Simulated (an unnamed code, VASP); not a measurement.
## Cross-check of CsNi between VASP and the unnamed code

Aim: how closely do two programs agree when they are given the same cell, functional and k mesh? The cell is generated by rule, not measured, and may not be a known phase. The cell is taken from a series of VASP runs on this material, whose earlier steps may have relaxed, scaled or displaced it; both programs get it as it stands.

Main program and level: unnamed code; plane waves, with VASP 6.6.1 beside it; single point at PBE and single point at r2SCAN with D3(BJ), spin-orbit coupling.

## Step 1: The starting structure

It takes space group P6/mmm (No. 191, hexagonal). Conventional cell: a = 3.481 Å, b = 3.481 Å, c = 5.771 Å, α = 90.00°, β = 90.00°, γ = 120.00°. Nearest to Cs lie 2 Ni at 2.89 Å. Ni has 2 Cs at 2.89 Å nearest. Farther neighbours are not listed.

As a file:

```cif
data_structure
_symmetry_space_group_name_H-M 'P 1'
_symmetry_Int_Tables_number 1
_cell_length_a 3.4806
_cell_length_b 3.4806
_cell_length_c 5.7708
_cell_angle_alpha 90.000
_cell_angle_beta 90.000
_cell_angle_gamma 120.000
_cell_volume 60.54
loop_
_atom_site_label
_atom_site_type_symbol
_atom_site_fract_x
_atom_site_fract_y
_atom_site_fract_z
_atom_site_occupancy
Cs1 Cs 0.00000 0.00000 0.50000 1
Ni2 Ni 0.00000 0.00000 0.00000 1
```

## Step 2: unnamed code: single point, PBE

The unnamed code runs on its default PAW (the set named soft_2) files.

With cell and atoms fixed, the geometry can't cause a difference; cores, projectors, grids and the points listed under the comparison can.

Contents of input.yaml:

```yaml
crystal:
  lattice:
    - [3.4805618528, 0.0, 0.0]
    - [-1.7402809264, 3.0142549857, 0.0]
    - [0.0, 0.0, 5.7707565198]
  atoms:
    - { symbol: Cs, position: [0.0, 0.0, 0.5] }
    - { symbol: Ni, position: [0.0, 0.0, 0.0], spin: 1.0 }
hamiltonian:
  xc: pbe
  pseudopotentials: { kind: paw }
magnetization:
  spin_polarized: true
kpoints:
  mp_grid: { grid: [7, 7, 4] }
scf:
  occupations: { method: fermi_dirac, width: 0.05 }
  n_extra_bands: 6
output:
  forces: true
  stress: true
  eigenvalues: true
```

Started as:

```
$ dft run input.yaml --threads 2 --pin off --max-ram 4608MiB --backend cpu --events-out ev --progress --plain --runs-dir out
```

Numbers of over 12 decimals in the logs are rounded to 6 here.

The program printed:

```text
scf.n_extra_bands = 6 over 14 filled bands (N_el = 27.0): the run solves 20 bands
Engine: dft, aarch64-unknown-linux-gnu
Pseudopotentials: kind: paw
Pseudopotential: Cs, paw, valence charge 9, recommended cutoff 420 eV (normal), Cs.paw
Pseudopotential: Ni, paw, valence charge 18, recommended cutoff 420 eV (normal), Ni.paw
Functional definition: PBE
  parameter kappa = 0.804
  parameter beta = 0.066725
  exchange = pbe_x(kappa = kappa, mu = beta*pi^2/3)
  correlation = pbe_c(beta = beta)
Crystal: 2 atoms, lattice volume = 60.543 Å³
Basis set: ecut = 420 eV, 1189 PW (Γ), exchange–correlation on 48×48×80 points (8 copies of the dense FFT grid, shifted against one another)
Bands: 20, of which v1, the nominal top of the filled ones, is band 14 counted from 1 (13 counted from 0)
Symmetry: 24 space group operations
Space group: P6/mmm (ITA 191), of the structure as read, at distance tolerance 3.9e-5 Å
Magnetic group: BNS 191.233 (UNI 1463), of the structure as read, at distance tolerance 3.9e-5 Å
k-points: 24 of 196
Non-local potential: Cs, projectors of the file, l = 0: 3, l = 1: 2, l = 2: 2, l = 3: 2
Non-local potential: Ni, projectors of the file, l = 0: 3, l = 1: 2, l = 2: 3, l = 3: 1
PAW form: soft (Blöchl's): semilocal exchange-correlation on the pseudo side does not see the compensation charge
PAW one-centre angular grid: Cs, 194 points (default); XC on 64 Gauss nodes
PAW one-centre angular grid: Ni, 590 points (default); XC on 64 Gauss nodes
Initial density: superposition of atomic densities (chi_scale 0.1, normalization cell, long waves kept (reshape's long-wave potential 0.00 eV rms))
Starting moments: Σ|m| = 1 μB on 1 of 2 sites
Initial wavefunctions: pseudopotential atomic-orbital guess
Functional: x = pbe(κ = 0.804, μ = 0.219515), c = pbe(β = 0.066725)
SCF iter   1: F=—  HF=-11508.095161 eV  |F-HF|=—  |Δ(HF+E_count)|=         —  Δρ=7.47e-2 (↑2.75e-2 ↓7.47e-2)  dr2=7.96e0  dr2_m=3.73e-1  M=1.130 μB ∫|m|=1.451 μB  β_m=0.30  ethr=3.10e-3  ⟨swp⟩=7.0  Hψ=5430  notcnv=0  defer=3
Mixer restart at iter 1: flushing history
preconditioner: auto → Kerker (q_TF=auto, 2.385 Å⁻¹)  [metal: Δε(μ)=0.006 eV  Ē_g=7.912 eV  σ=0.050 eV  W_gap=0.03  n_scr=22 (ndim 8)  ℏωp=19.7 eV  f_vac=0.000  D(μ)=3.80/eV (n_scr^D=36)]
spin=Collinear: Kerker preconditioning applied to the charge; magnetization (m = ρ↑ − ρ↓) channel mixes plain (no charge-response kernel on spin).
SCF iter   2: F=—  HF=-11506.442328 eV  |F-HF|=—  |Δ(HF+E_count)|=    1.65e0  Δρ=3.39e-2 (↑1.81e-2 ↓3.39e-2)  dr2=7.82e-1  dr2_m=7.14e-2  M=0.728 μB ∫|m|=1.001 μB  β_m=0.27  ethr=3.10e-3  ⟨swp⟩=2.8  Hψ=2295  notcnv=0  defer=36
SCF iter   3: F=—  HF=-11506.734380 eV  |F-HF|=—  |Δ(HF+E_count)|=   2.92e-1  Δρ=2.04e-2 (↑9.14e-3 ↓2.04e-2)  dr2=3.57e-1  dr2_m=5.13e-2  M=0.711 μB ∫|m|=1.000 μB  β_m=0.50  ethr=2.90e-3  ⟨swp⟩=2.0  Hψ=1713  notcnv=0  defer=42
SCF iter   4: F=—  HF=-11507.344224 eV  |F-HF|=—  |Δ(HF+E_count)|=   6.10e-1  Δρ=3.33e-2 (↑9.16e-3 ↓3.33e-2)  dr2=6.79e-1  dr2_m=8.70e-2  M=0.567 μB ∫|m|=0.762 μB  β_m=0.82  ethr=1.32e-3  ⟨swp⟩=2.7  Hψ=1463  notcnv=0  defer=46
SCF iter   5: F=—  HF=-11507.652790 eV  |F-HF|=—  |Δ(HF+E_count)|=   3.09e-1  Δρ=1.38e-2 (↑4.22e-3 ↓1.38e-2)  dr2=6.63e-2  dr2_m=4.40e-2  M=0.542 μB ∫|m|=0.662 μB  β_m=0.71  ethr=1.32e-3  ⟨swp⟩=2.3  Hψ=1598  notcnv=0  defer=48
SCF iter   6: F=—  HF=-11507.668407 eV  |F-HF|=—  |Δ(HF+E_count)|=   1.56e-2  Δρ=5.22e-3 (↑5.22e-3 ↓4.76e-3)  dr2=4.53e-3  dr2_m=1.33e-2  M=0.536 μB ∫|m|=0.636 μB  β_m=0.86  ethr=2.46e-4  ⟨swp⟩=2.1  Hψ=1730  notcnv=0  defer=60
SCF iter   7: F=—  HF=-11507.666730 eV  |F-HF|=—  |Δ(HF+E_count)|=   1.68e-3  Δρ=3.20e-3 (↑2.87e-4 ↓3.20e-3)  dr2=6.00e-3  dr2_m=1.46e-3  M=0.528 μB ∫|m|=0.622 μB  β_m=0.90  ethr=1.68e-5  ⟨swp⟩=2.1  Hψ=1324  notcnv=0  defer=60
SCF iter   8: F=—  HF=-11507.667980 eV  |F-HF|=—  |Δ(HF+E_count)|=   1.25e-3  Δρ=7.74e-4 (↑3.85e-4 ↓7.74e-4)  dr2=3.20e-4  dr2_m=1.77e-4  M=0.525 μB ∫|m|=0.610 μB  β_m=0.95  ethr=1.68e-5  ⟨swp⟩=2.0  Hψ=1369  notcnv=0  defer=60
SCF iter   9: F=—  HF=-11507.667944 eV  |F-HF|=—  |Δ(HF+E_count)|=   3.58e-5  Δρ=1.84e-4 (↑9.82e-5 ↓1.84e-4)  dr2=4.31e-5  dr2_m=9.60e-6  M=0.525 μB ∫|m|=0.609 μB  β_m=0.97  ethr=1.19e-6  ⟨swp⟩=1.8  Hψ=1116  notcnv=0  defer=60
SCF iter  10: F=—  HF=-11507.667935 eV  |F-HF|=—  |Δ(HF+E_count)|=   8.90e-6  Δρ=1.30e-4 (↑4.18e-5 ↓1.30e-4)  dr2=1.69e-5  dr2_m=1.23e-6  M=0.525 μB ∫|m|=0.609 μB  β_m=0.99  ethr=1.60e-7  ⟨swp⟩=2.5  Hψ=1353  notcnv=0  defer=60
SCF iter  11: F=—  HF=-11507.667935 eV  |F-HF|=—  |Δ(HF+E_count)|=   3.26e-7  Δρ=4.49e-5 (↑8.26e-6 ↓4.49e-5)  dr2=1.57e-6  dr2_m=3.36e-7  M=0.525 μB ∫|m|=0.610 μB  β_m=0.99  ethr=6.24e-8  ⟨swp⟩=2.1  Hψ=1097  notcnv=0  defer=60
SCF iter  12: F=—  HF=-11507.667935 eV  |F-HF|=—  |Δ(HF+E_count)|=   1.84e-7  Δρ=1.44e-5 (↑2.75e-6 ↓1.44e-5)  dr2=1.07e-7  dr2_m=2.07e-8  M=0.525 μB ∫|m|=0.610 μB  β_m=1.00  ethr=5.82e-9  ⟨swp⟩=2.0  Hψ=1114  notcnv=0  defer=60
SCF iter  13: F=—  HF=-11507.667935 eV  |F-HF|=—  |Δ(HF+E_count)|=   4.67e-9  Δρ=5.34e-6 (↑2.72e-6 ↓5.34e-6)  dr2=3.40e-8  dr2_m=1.09e-9  M=0.525 μB ∫|m|=0.610 μB  β_m=0.83  ethr=3.95e-10  ⟨swp⟩=2.1  Hψ=1332  notcnv=0  defer=60
SCF iter  14: F=-11507.667935 eV  HF=-11507.667935 eV  |F-HF|=3.37e-9  |Δ(HF+E_count)|=  9.95e-10  Δρ=1.81e-6 (↑6.21e-7 ↓1.81e-6)  dr2=4.15e-9  dr2_m=2.29e-10  M=0.525 μB ∫|m|=0.610 μB  ethr=1.26e-10  ⟨swp⟩=7.2  Hψ=4201  notcnv=0
SCF 1 converged in 14 iterations: F = -11507.667935 eV  dr2 = 4.15e-9
  greatest PAW one-centre occupation: 1.002 electrons in one spin orbital (limit 2), on the Ni atom at site 1 (counted from 0), in its partial waves of l = 1
SCF converged after 14 iterations
Magnetization: 0.5248 μB (13.7624 up, 13.2376 down)
Absolute magnetization: 0.6097 μB (∫|ρ↑−ρ↓|, with the PAW one-centre terms)
Spin contamination: 0.0183 ħ² per cell (⟨S²⟩ above its minimum at these occupations)
Per-site moments (μB) at R_I (Å): [(-0.000592048, 1.190219), (0.559015, 1.190219)]
Free energy (F): -11507.667935 eV
Harris-Foulkes:  -11507.667935 eV  (|F-HF|=3.37e-9)
Internal energy: -11507.646597 eV  (E = F + TS)
E sigma→0 (E₀):  -11507.657266 eV
Entropy (-TS):   -0.021338 eV (-10.669 meV/atom)
Fermi energy:    8.585884 eV
--- Per-component energies (eV) ---
  E_band       = -467.876265
  E_kinetic    = 427.064068
  E_local      = -5519.716362  (includes V_loc(G=0)·N_el)
  E_nonlocal   = 679.107622
  E_hartree    = 2372.474448
  E_xc         = -256.352203
  E_vxc        = -232.172323  (∫ρ·V_xc dr)
  E_paw        = -6707.962472  (= ΣΔE_a)
  E_vpaw       = -567.114608  (= ΣTr[D̂ρ^β])
  E_aug_tail   = 0.000471  (compensation charges beyond the density's cutoff)
  E_ewald      = -2502.262169
  E_smearing   = -0.021338  (= −TS)
  E_closure    = 0.000000  (closes the sum)
  Σ components = -11507.667935   (vs F -11507.667935, Δ=0.00e0)
--- Forces (eV/Å), atoms counted from 1 ---
  atom   1  Cs    -0.00000000     0.00000000     0.00000000
  atom   2  Ni     0.00000000     0.00000000     0.00000000
  max |Σ_I F_I| component: 2.05e-33 eV/Å
--- Stress (GPa, compression-positive) ---
       -0.170010      -0.000000      -0.000000
       -0.000000      -0.170010      -0.000000
       -0.000000      -0.000000      -2.312410
  P = ⅓ Tr σ = -0.8841 GPa (-8.841 kbar)
--- Band table (eV; the first three rows and the last of 48) ---
  k-point 0 ↑: bands = [... 10 lower, 7.5832, 7.5832, 7.8088, 7.8088, 9.7690, 12.5599, 12.6720, 12.6720, ... 2 higher]
  k-point 1 ↑: bands = [... 10 lower, 7.5852, 7.5852, 7.8409, 7.8409, 9.5871, 11.2654, 12.6663, 12.6663, ... 2 higher]
  k-point 2 ↑: bands = [... 10 lower, 7.5873, 7.8735, 7.8735, 8.1091, 8.9481, 9.9583, 12.6606, 12.6606, ... 2 higher]
  k-point 23 ↓: bands = [... 10 lower, 7.9615, 8.0089, 8.5216, 9.2534, 10.5862, 11.6644, 12.0960, 12.1952, ... 2 higher]
```

It took 2.3 s on 2 threads of Arm Neoverse V2, shared host; peak memory 0.35 GiB.

The run ends at a pressure of -0.88 GPa.

## Step 3: VASP: single point, PBE

The same cell, functional, mesh and smearing now go to VASP, with its own data sets and cutoff.

Lines of VASP's logs that name or quote its potential files are left out.

Contents of INCAR:

```
SYSTEM = CsNi
PREC = Accurate
ENCUT = 400
EDIFF = 1E-06
NELM = 100
ISMEAR = -1
SIGMA = 0.05
LREAL = .FALSE.
ALGO = Normal
GGA = PE
NBANDS = 16
ISPIN = 2
MAGMOM = 0 1
LMAXMIX = 4
LORBIT = 11
LWAVE = .FALSE.
LCHARG = .FALSE.
ISIF = 2
```

Contents of POSCAR:

```
CsNi
1.0
    3.4805618528      0.0000000000      0.0000000000
   -1.7402809264      3.0142549857      0.0000000000
    0.0000000000      0.0000000000      5.7707565198
Cs Ni
1 1
Direct
    0.0000000000      0.0000000000      0.5000000000
    0.0000000000      0.0000000000      0.0000000000
```

Contents of KPOINTS:

```
Automatic mesh
0
Gamma
7 7 4
0 0 0
```

The projector-augmented-wave data sets are Cs_sv and Ni (PBE family, release 64).

Started as:

```
$ mpirun -np 1 vasp_std
```

The program printed:

```text
[banner, memory and clock lines left out]
running    1 mpi-ranks, on    1 nodes
 distrk:  each k-point on    1 cores,    1 groups
 distr:  one band on    1 cores,    1 groups

 POSCAR found type information on POSCAR CsNi
 POSCAR found :  2 types and       2 ions
 LDA part: xc-table for (Slater+PW92), standard interpolation
 POSCAR, INCAR and KPOINTS ok, starting setup
 FFT: planning ... GRIDC
 FFT: planning ... GRID_SOFT
 FFT: planning ... GRID
 WAVECAR not read
 entering main loop
       N       E                     dE             d eps       ncg     rms          rms(c)
DAV:   1     0.102676336262E+03    0.10268E+03   -0.69784E+03  1552   0.902E+02
DAV:   2     0.319545881829E+01   -0.99481E+02   -0.92299E+02  1864   0.201E+02
DAV:   3    -0.370310016047E+01   -0.68986E+01   -0.68362E+01  1984   0.596E+01
DAV:   4    -0.381732341794E+01   -0.11422E+00   -0.11419E+00  1840   0.809E+00
DAV:   5    -0.381982439069E+01   -0.25010E-02   -0.25009E-02  2024   0.121E+00    0.455E+00
DAV:   6    -0.438881465600E+01   -0.56899E+00   -0.47832E+00  1552   0.259E+01    0.981E+00
DAV:   7    -0.354013437081E+01    0.84868E+00   -0.25264E+00  1816   0.174E+01    0.932E-01
DAV:   8    -0.350684479885E+01    0.33290E-01   -0.12898E-01  2000   0.220E+00    0.109E+00
DAV:   9    -0.349131408673E+01    0.15531E-01   -0.63943E-02  2016   0.261E+00    0.346E-01
DAV:  10    -0.349168144383E+01   -0.36736E-03   -0.27526E-03  2096   0.395E-01    0.201E-01
DAV:  11    -0.349156902192E+01    0.11242E-03   -0.42148E-04  2168   0.251E-01    0.113E-01
DAV:  12    -0.349171845725E+01   -0.14944E-03   -0.88617E-04  2120   0.219E-01    0.122E-01
DAV:  13    -0.349165968788E+01    0.58769E-04   -0.21743E-04  2024   0.169E-01    0.254E-02
DAV:  14    -0.349166651768E+01   -0.68298E-05   -0.19348E-05  2040   0.443E-02    0.151E-02
DAV:  15    -0.349166966778E+01   -0.31501E-05   -0.35969E-06  1832   0.168E-02    0.746E-03
DAV:  16    -0.349166922591E+01    0.44187E-06   -0.66809E-07  1304   0.895E-03
   1 F= -.34916692E+01 E0= -.34810088E+01  d E =-.213209E-01  mag=     0.5192
```

From OUTCAR (step 3):

```text
ion  position               nearest neighbor table
   1  0.000  0.000  0.500-   2 2.89   2 2.89
   2  0.000  0.000  0.000-   1 2.89   1 2.89

  LATTYP: Found a hexagonal cell.
 ALAT       =     3.4805618528
 C/A-ratio  =     1.6579956811

 Subroutine GETGRP returns: Found 24 space group operations
 (whereof 24 operations were pure point group operations)

The static configuration has the point symmetry D_6h.

 Found     24 irreducible k-points:

   k-points           NKPTS =     24   k-points in BZ     NKDIM =     24   number of bands    NBANDS=     16

   dimension x,y,z NGX =    24 NGY =   24 NGZ =   40
   dimension x,y,z NGXF=    48 NGYF=   48 NGZF=   80

   ENCUT  =  400.0 eV  29.40 Ry    5.42 a.u.   5.68  5.68  9.41*2*pi/ulx,y,z

   NELECT =      19.0000    total number of electrons

 k-points in reciprocal lattice and weights: Automatic mesh
   0.00000000  0.00000000  0.00000000       0.005
   0.14285714 -0.00000000  0.00000000       0.031
   0.28571429  0.00000000  0.00000000       0.031
   0.42857143 -0.00000000  0.00000000       0.031
   0.14285714  0.14285714  0.00000000       0.031
   0.28571429  0.14285714  0.00000000       0.061
   0.42857143  0.14285714  0.00000000       0.031
   0.28571429  0.28571429  0.00000000       0.031
   0.00000000  0.00000000  0.25000000       0.010
[...]
0.42857143  0.14285714  0.50000000       0.031
   0.28571429  0.28571429  0.50000000       0.031

 average (electrostatic) potential at core
       1 -49.5817       2 -86.7187

 E-fermi :   3.6667

 spin component 1
 k-point     1 :       0.0000    0.0000    0.0000
  band No.  band energies     occupation
    ...
      6       2.2488      1.00000
      7       2.6839      1.00000
      8       2.6839      1.00000
      9       2.8942      1.00000
     10       2.8942      1.00000
     11       4.8048      0.00000
     12       7.6258      0.00000
     13       7.7047      0.00000
     14       7.7047      0.00000
     15      11.9041      0.00000
    ...

 k-point     2 :       0.1429   -0.0000    0.0000
  band No.  band energies     occupation
    ...
      6       2.3042      1.00000
      7       2.6461      1.00000
      8       2.7491      1.00000
      9       2.7695      1.00000
     10       2.8759      1.00000
     11       5.5813      0.00000
     12       7.0425      0.00000
     13       7.3433      0.00000
     14       8.4982      0.00000
     15      10.9182      0.00000
    ...

 k-point     3 :       0.2857    0.0000    0.0000
  band No.  band energies     occupation
    ...
      6       2.3612      1.00000
      7       2.4495      1.00000
      8       2.6985      1.00000
      9       2.8344      1.00000
     10       2.8999      1.00000
     11       4.8645      0.00000
     12       6.4083      0.00000
     13       8.3358      0.00000
     14      10.3916      0.00000
     15      10.5366      0.00000
    ...

 k-point     4 :       0.4286   -0.0000    0.0000
  band No.  band energies     occupation
    ...
      5       2.0415      1.00000
      6       2.1267      1.00000
      7       2.3401      1.00000
      8       2.8009      1.00000
      9       3.0274      1.00000
     10       3.6908      0.38198
     11       4.2401      0.00001
     12       5.6514      0.00000
     13       6.0728      0.00000
     14      10.2516      0.00000
    ...

 k-point     5 :       0.1429    0.1429    0.0000
  band No.  band energies     occupation
    ...
      6       2.3818      1.00000
      7       2.5692      1.00000
      8       2.5808      1.00000
      9       2.8267      1.00000
     10       2.8931      1.00000
     11       6.1758      0.00000
     12       6.7528      0.00000
     13       6.7631      0.00000
     14      10.0022      0.00000
     15      10.1152      0.00000
    ...

 k-point     6 :       0.2857    0.1429    0.0000
  band No.  band energies     occupation
    ...
      6       2.2931      1.00000
      7       2.4171      1.00000
      8       2.7220      1.00000
      9       2.7470      1.00000
     10       3.3276      0.99887
     11       5.4511      0.00000
     12       6.0225      0.00000
     13       7.4473      0.00000
     14       8.8024      0.00000
     15       9.4976      0.00000
    ...

  Total        0.0000078      0.0000078     -0.6415183     -0.0000000      0.0000000      0.0000000
  in kB        0.0002057      0.0002057    -16.9768673     -0.0000000      0.0000000      0.0000000
  external PRESSURE =      -5.6588187 kB  Pullay stress =       0.0000000 kB

  energy-cutoff  :      400.00
  volume of cell :       60.54
      direct lattice vectors                 reciprocal lattice vectors
     3.480561853  0.000000000  0.000000000     0.287309935  0.165878468  0.000000000
    -1.740280926  3.014254986  0.000000000     0.000000000  0.331756937  0.000000000
     0.000000000  0.000000000  5.770756520     0.000000000  0.000000000  0.173287505

 POSITION                                       TOTAL-FORCE (eV/Angst)
 -----------------------------------------------------------------------------------
      0.00000      0.00000      2.88538         0.000000      0.000000      0.000000
      0.00000      0.00000      0.00000         0.000000      0.000000      0.000000
 -----------------------------------------------------------------------------------
    total drift:                                0.000000     -0.000000      0.000000

  FREE ENERGIE OF THE ION-ELECTRON SYSTEM (eV)
  ---------------------------------------------------
  free  energy   TOTEN  =        -3.4916692259 eV

  energy  without entropy=       -3.4703482890  energy(sigma->0) =       -3.48100876

 total charge
# of ion       s       p       d       tot
------------------------------------------
    1        1.843   4.632   0.170   6.645
    2        0.369   0.112   8.403   8.885
--------------------------------------------------
tot          2.212   4.744   8.574  15.530

 magnetization (x)
# of ion       s       p       d       tot
------------------------------------------
    1        0.000   0.009  -0.010  -0.001
    2        0.012   0.001   0.530   0.542
--------------------------------------------------
tot          0.012   0.010   0.519   0.541

[... 6 further parts left out ...]
```

The run ends at a pressure of -0.57 GPa.

## Step 4: Comparison

Known differences besides the potentials themselves: the data sets hold 27 valence electrons in the unnamed code (default PAW (the set named soft_2) files) and 19 in VASP; the cutoff is 420 eV in the unnamed code and 400 eV in VASP; VASP leaves aspherical gradient terms in its spheres out (LASPH is not set), the unnamed code keeps them; site moments are counted in spheres of each program's own size. Total energies have different zeros and are not compared.

The two programs side by side:

```tsv
quantity	unnamed code	VASP	difference
pressure (GPa)	-0.88	-0.57	-0.32
total moment (μB)	0.52	0.52	+0.01
moment on Ni2 (μB)	0.56	0.54	+0.02
```

[end of part 1 of 2]

[Lines on the potential files, build, host, timing and source positions are cut from VASP's logs without a mark.]

[Logs are printed without paths, hosts, clocks, repeated set-up lines and the standing remarks that a program may print on its own settings, such as how far it seeks lower states.]

[Hosts, paths, dates, database ids (printed as entryN), source tags and the programs' standing remarks are cut or masked in the printed files.]
